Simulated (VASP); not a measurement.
# Ta4NO3 (a cell with a defect) in VASP: relaxation of cell and atoms with PBE

Aim: the relaxation of cell and atoms of Ta4NO3 (a cell with a defect) with PBE.

Everything below comes from runs of VASP 6.6.1. Logs are shortened: lines on timing, memory, paths and dates and some standing lists are left out, and cuts for length are marked.

## (1) The structure

The cell holds a defect, 8 atoms: a = 4.400 Å, b = 4.400 Å, c = 4.400 Å, α = 90.00°, β = 90.00°, γ = 90.00°.

The cell was built by a generator and needn't be a form met in nature.

## (2) Relaxation of cell and atoms, PBE

Contents of INCAR:

```
PREC     = Accurate       # precision mode
ENCUT    = 600            # plane-wave cutoff, eV
EDIFF    = 1E-7           # SCF threshold, eV
ISMEAR   = 1              # smearing method
SIGMA    = 0.2            # smearing width, eV
LREAL    = F              # projectors in reciprocal space
LASPH    = T              # aspherical terms in the spheres
NELM     = 100            # most SCF steps
ALGO     = Normal         # electronic algorithm
ISIF     = 3              # what is computed and relaxed
LWAVE    = F              # write WAVECAR
LCHARG   = F              # write CHGCAR
GGA      = PE             # functional
IBRION   = 2              # ionic algorithm
NSW      = 40             # ionic steps
EDIFFG   = -0.01          # ionic threshold
KPAR     = 4
```

Contents of KPOINTS:

```
Automatic mesh
0
Gamma
  10 10 10
```

Contents of POSCAR:

```
Ta4NO3
1.0
    4.4000000000      0.0000000000      0.0000000000
    0.0000000000      4.4000000000      0.0000000000
    0.0000000000      0.0000000000      4.4000000000
Ta N O
4 1 3
Direct
    0.0000000000      0.0000000000      0.0000000000
    0.0000000000      0.5000000000      0.5000000000
    0.5000000000      0.0000000000      0.5000000000
    0.5000000000      0.5000000000      0.0000000000
    0.5000000000      0.5000000000      0.5000000000
    0.5000000000      0.0000000000      0.0000000000
    0.0000000000      0.5000000000      0.0000000000
    0.0000000000      0.0000000000      0.5000000000
```

Potentials or basis: VASP PAW PBE potentials, release 64 (Ta_pv, N, O).

Launch:

```console
$ cat potpaw_PBE.64/Ta_pv/POTCAR potpaw_PBE.64/N/POTCAR potpaw_PBE.64/O/POTCAR > POTCAR
$ mpirun -np 4 vasp_std > vasp.out
```

OUTCAR:

```text
PREC = Accurate
   ENCUT = 600
   EDIFF = 1E-7
   ISMEAR = 1
   LREAL = F
   LASPH = T
   NELM = 100
   ISIF = 3
   GGA = PE
   IBRION = 2
   NSW = 40
   EDIFFG = -0.01

 ion  position               nearest neighbor table
   1  0.000  0.000  0.000-   6 2.20   7 2.20   8 2.20   8 2.20   7 2.20   6 2.20   2 3.11   3 3.11
                             2 3.11   2 3.11   4 3.11   3 3.11   2 3.11   3 3.11   4 3.11   4 3.11
   2  0.000  0.500  0.500-   5 2.20   7 2.20   8 2.20   7 2.20   8 2.20   5 2.20   1 3.11   4 3.11
                             1 3.11   1 3.11   3 3.11   3 3.11   1 3.11   3 3.11   4 3.11   4 3.11
   3  0.500  0.000  0.500-   5 2.20   6 2.20   8 2.20   6 2.20   5 2.20   8 2.20   1 3.11   4 3.11
                             1 3.11   2 3.11   4 3.11   2 3.11   4 3.11   1 3.11   2 3.11   4 3.11
   4  0.500  0.500  0.000-   5 2.20   6 2.20   7 2.20   5 2.20   6 2.20   7 2.20   2 3.11   3 3.11
                             1 3.11   1 3.11   3 3.11   2 3.11   3 3.11   1 3.11   2 3.11   3 3.11
   5  0.500  0.500  0.500-   2 2.20   3 2.20   4 2.20   4 2.20   3 2.20   2 2.20
   6  0.500  0.000  0.000-   1 2.20   3 2.20   4 2.20   3 2.20   4 2.20   1 2.20
   7  0.000  0.500  0.000-   1 2.20   2 2.20   4 2.20   2 2.20   1 2.20   4 2.20
   8  0.000  0.000  0.500-   1 2.20   2 2.20   3 2.20   1 2.20   2 2.20   3 2.20

  LATTYP: Found a simple cubic cell.
 ALAT       =     4.4000000000

  Lattice vectors:

 A1 = (   4.4000000000,   0.0000000000,   0.0000000000)
 A2 = (   0.0000000000,   4.4000000000,   0.0000000000)
 A3 = (   0.0000000000,   0.0000000000,   4.4000000000)

Analysis of symmetry for initial positions (statically):
=====================================================================
 Subroutine PRICEL returns:
 Original cell was already a primitive cell.

 Routine SETGRP: Setting up the symmetry group for a
 simple cubic supercell.

 Subroutine GETGRP returns: Found 48 space group operations
 (whereof 48 operations were pure point group operations)
 out of a pool of 48 trial point group operations.

The static configuration has the point symmetry O_h .

Analysis of symmetry for dynamics (positions and initial velocities):
=====================================================================
 Subroutine PRICEL returns:
 Original cell was already a primitive cell.

 Routine SETGRP: Setting up the symmetry group for a
 simple cubic supercell.

 Subroutine GETGRP returns: Found 48 space group operations
 (whereof 48 operations were pure point group operations)
 out of a pool of 48 trial point group operations.

The dynamic configuration has the point symmetry O_h .

 Subroutine INISYM returns: Found 48 space group operations
 (whereof 48 operations are pure point group operations),
 and found     1 'primitive' translations

----------------------------------------------------------------------------------------

                                     Primitive cell

  volume of cell :      85.1840

  direct lattice vectors                    reciprocal lattice vectors
     4.400000000  0.000000000  0.000000000     0.227272727  0.000000000  0.000000000
     0.000000000  4.400000000  0.000000000     0.000000000  0.227272727  0.000000000
     0.000000000  0.000000000  4.400000000     0.000000000  0.000000000  0.227272727

  length of vectors
     4.400000000  4.400000000  4.400000000     0.227272727  0.227272727  0.227272727

  position of ions in fractional coordinates (direct lattice)
     0.000000000  0.000000000  0.000000000
     0.000000000  0.500000000  0.500000000
     0.500000000  0.000000000  0.500000000
     0.500000000  0.500000000  0.000000000
     0.500000000  0.500000000  0.500000000
     0.500000000  0.000000000  0.000000000
     0.000000000  0.500000000  0.000000000
     0.000000000  0.000000000  0.500000000

  ion indices of the primitive-cell ions
   primitive index   ion index
                 1           1
                 2           2
                 3           3
                 4           4
                 5           5
                 6           6
                 7           7
                 8           8

----------------------------------------------------------------------------------------

 KPOINTS: Automatic mesh

Automatic generation of k-mesh.
 Grid dimensions read from file:
 generate k-points for:   10   10   10

 Generating k-lattice:

  Cartesian coordinates                     Fractional coordinates (reciprocal lattice)
     0.022727273  0.000000000  0.000000000     0.100000000  0.000000000  0.000000000
     0.000000000  0.022727273  0.000000000     0.000000000  0.100000000  0.000000000
     0.000000000  0.000000000  0.022727273     0.000000000  0.000000000  0.100000000

  Length of vectors
     0.022727273  0.022727273  0.022727273

  Shift w.r.t. Gamma in fractional coordinates (k-lattice)
     0.000000000  0.000000000  0.000000000

 Subroutine IBZKPT returns following result:
 ===========================================

 Found     56 irreducible k-points:

 Following reciprocal coordinates:
            Coordinates               Weight
  0.000000  0.000000  0.000000      1.000000
  0.100000  0.000000  0.000000      6.000000
  0.200000  0.000000  0.000000      6.000000
  0.300000  0.000000  0.000000      6.000000
  0.400000  0.000000  0.000000      6.000000
  0.500000  0.000000  0.000000      3.000000
[... 16 lines left out ...]
  0.200000  0.100000  0.100000     24.000000
  0.300000  0.100000  0.100000     24.000000
 [... further k-points ...]
   k-points           NKPTS =     56   k-points in BZ     NKDIM =     56   number of bands    NBANDS=     40
   number of dos      NEDOS =    301   number of ions     NIONS =      8
   total plane-waves  NPLWV =  46656
   dimension x,y,z NGX =    36 NGY =   36 NGZ =   36
   dimension x,y,z NGXF=    72 NGYF=   72 NGZF=   72
   ions per type =               4   1   3
   NGX,Y,Z   is equivalent  to a cutoff of  13.60, 13.60, 13.60 a.u.
   NGXF,Y,Z  is equivalent  to a cutoff of  27.20, 27.20, 27.20 a.u.
 SYSTEM =  unknown system
   PREC   = accura    normal or accurate (medium, high low for compatibility)
   ISTART =      0    job   : 0-new  1-cont  2-samecut
   ICHARG =      2    charge: 1-file 2-atom 10-const
   ISPIN  =      1    spin polarized calculation?
   LNONCOLLINEAR =      F non collinear calculations
   LSORBIT =      F    spin-orbit coupling
   LASPH  =      T    aspherical Exc in radial PAW
   ENCUT  =  600.0 eV  44.10 Ry    6.64 a.u.   8.79  8.79  8.79*2*pi/ulx,y,z
   NELM   =    100;   NELMIN=  2; NELMDL= -5     # of ELM steps
   EDIFF  = 0.1E-06   stopping-criterion for ELM
   LREAL  =      F    real-space projection
   EDIFFG = -.1E-01   stopping-criterion for IOM
   NSW    =     40    number of steps for IOM
   IBRION =      2    ionic relax: 0-MD 1-quasi-New 2-CG
   NFREE  =      1    steps in history (QN), initial steepest desc. (CG)
   ISIF   =      3    stress and relaxation
   ISYM   =      2    0-nonsym 1-usesym 2-fastsym
   POTIM  = 0.5000    time-step for ionic-motion
   TEBEG  =    0.0;   TEEND  =   0.0 temperature during run
   PSTRESS=    0.0 pullay stress
   NELECT =      67.0000    total number of electrons
   NUPDOWN=      -1.0000    fix difference up-down
   EMIN   =  10.00;   EMAX   =-10.00  energy-range for DOS
   EFERMI =   0.00;   METHOD = LEGACY
   ISMEAR =     1;   SIGMA  =   0.20  broadening in eV -4-tet -1-fermi 0-gaus
   EFERMI_NEDOS =   21; number of points for ismear=-14 and -15
   IALGO  =     38    algorithm
   IMIX   =      4    mixing-type and parameters
     AMIX     =   0.40;   BMIX     =  1.00
     AMIX_MAG =   1.60;   BMIX_MAG =  1.00
  volume/ion in A,a.u.               =      10.65        71.86
  Fermi-wavevector in a.u.,A,eV,Ry     =   1.511172  2.855700 31.070799  2.283639
  Thomas-Fermi vector in A             =   2.621264
   LORBIT       =      0    0 simple, 1 ext, 2 COOP (PROOUT), +10 PAW based schemes
   GGA     = PE    functional components
   LHFCALC =     F    Hartree Fock is set to
   AEXX    =    0.0000 exact exchange contribution
   IVDW    =     0    specifies the selected vdW correction
   LEPSILON=     F    determine dielectric tensor
   LRPA    =     F    only Hartree local field effects (RPA)
 conjugate gradient relaxation of ions
 non-spin polarized calculation
 Methfessel and Paxton  Order N= 1 SIGMA  =   0.20
  energy-cutoff  :      600.00
  volume of cell :       85.18
 maximum number of plane-waves:      2897
 NGX is ok and might be reduce to    36
   NGX = 17   NGY = 17   NGZ = 17

--------------------------------------- Ionic step        1  -------------------------------------------

 number of electron      66.9999992 magnetization

 Free energy of the ion-electron system (eV)
  ---------------------------------------------------
  ext. energy  EPLUGINS =         0.00000000
  ---------------------------------------------------
  free energy    TOTEN  =       -77.05563952 eV

  energy without entropy =      -77.06871313  energy(sigma->0) =      -77.05999739

------------------------ aborting loop because EDIFF is reached ----------------------------------------

  FORCE on cell =-STRESS in cart. coord.  units (eV):
  Direction    XX          YY          ZZ          XY          YZ          ZX
  --------------------------------------------------------------------------------------
  -------------------------------------------------------------------------------------
  Total        8.4736714      8.4736714      8.4736714     -0.0000000     -0.0000000     -0.0000000
  in kB      159.3764591    159.3764591    159.3764591     -0.0000000     -0.0000000     -0.0000000
  external PRESSURE =     159.3764591 kB  Pullay stress =       0.0000000 kB
[... 111 lines left out ...]
  energy  without entropy=      -77.2959715529  energy(sigma->0) =      -77.28844567

--------------------------------------- Ionic step        4  -------------------------------------------

 number of electron      66.9999984 magnetization

 Free energy of the ion-electron system (eV)
  ---------------------------------------------------
  ext. energy  EPLUGINS =         0.00000000
  ---------------------------------------------------
  free energy    TOTEN  =       -77.28484965 eV

  energy without entropy =      -77.29619915  energy(sigma->0) =      -77.28863282

 E-fermi :   9.1026     XC(G=0): -13.1022

 val. band max:        9.0901065445   @ k =   0.4000   0.1000   0.1000
 cond. band min:       9.1087669225   @ k =   0.5000   0.3000   0.3000
 fundamental gap:      0.0186603780
 Fermi energy:         9.1026273394

 k-point     1 :       0.0000    0.0000    0.0000
  band No.  band energies     occupation
      1     -27.5238      2.00000
      2     -27.5238      2.00000
      3     -27.5238      2.00000
      4     -27.2321      2.00000
      5     -27.2321      2.00000
      6     -27.2321      2.00000
[... 1021 lines left out ...]
     39      10.2539     -0.00000
     40      10.8905     -0.00000

 [... further k-points ...]

------------------------ aborting loop because EDIFF is reached ----------------------------------------

  FORCE on cell =-STRESS in cart. coord.  units (eV):
  Direction    XX          YY          ZZ          XY          YZ          ZX
  --------------------------------------------------------------------------------------
  -------------------------------------------------------------------------------------
  Total       -0.0144935     -0.0144935     -0.0144935     -0.0000000     -0.0000000      0.0000000
  in kB       -0.2579060     -0.2579060     -0.2579060     -0.0000000     -0.0000000      0.0000000
  external PRESSURE =      -0.2579060 kB  Pullay stress =       0.0000000 kB
[... 23 lines left out ...]
  FREE ENERGIE OF THE ION-ELECTRON SYSTEM (eV)
  ---------------------------------------------------
  free  energy   TOTEN  =       -77.2848496485 eV

  energy  without entropy=      -77.2961991528  energy(sigma->0) =      -77.28863282

 reached required accuracy - stopping structural energy minimisation
```

It took 5.3 min on 4 MPI ranks of Intel Xeon Platinum 8175M at 2.50GHz (Skylake/Cascade Lake), shared host; peak memory 0.35 GiB.

What came out:

| Quantity | Value |
| --- | --- |
| Free energy | -77.2848 eV |
| Relaxed volume | 11.25 Å³/atom |
| Relaxed cell | a = 4.482 Å, b = 4.482 Å, c = 4.482 Å, α = 90.00°, β = 90.00°, γ = 90.00° |
| Space group after relaxing (to 0.05 Å) | Pm-3m (No. 221) |
| Energy gained by relaxing | 28.7 meV/atom |
| Ionic steps | 4 |
| Pressure after relaxing | 0.0 GPa |
| Band gap on the k mesh | none (metal or under the smearing width) |

Step by step:
| step | energy change (eV) | largest force (eV/Å) | pressure (GPa) | volume (Å³) |
| --- | --- | --- | --- | --- |
| 1 | 0.0000 | 0.0000 | 15.94 | 85.18 |
| 2 | 0.3597 | 0.0000 | -19.47 | 98.92 |
| 3 | -0.2290 | 0.0000 | -0.39 | 90.16 |
| 4 | -0.2292 | 0.0000 | -0.03 | 90.04 |

Final structure:
```yaml
crystal:
  lattice:
    - [4.48202, 0.00000, 0.00000]
    - [0.00000, 4.48202, 0.00000]
    - [0.00000, 0.00000, 4.48202]
  atoms:
    - { symbol: Ta, position: [0.00000, 0.00000, 0.00000] }
    - { symbol: Ta, position: [0.00000, 0.50000, 0.50000] }
    - { symbol: Ta, position: [0.50000, 0.00000, 0.50000] }
    - { symbol: Ta, position: [0.50000, 0.50000, 0.00000] }
    - { symbol: N, position: [0.50000, 0.50000, 0.50000] }
    - { symbol: O, position: [0.50000, 0.00000, 0.00000] }
    - { symbol: O, position: [0.00000, 0.50000, 0.00000] }
    - { symbol: O, position: [0.00000, 0.00000, 0.50000] }
```

Caveat: an odd number of electrons without spin polarisation forces a metal; a magnetic or distorted state may lie lower. The run has no spin-orbit coupling, so splittings on Ta are missing.
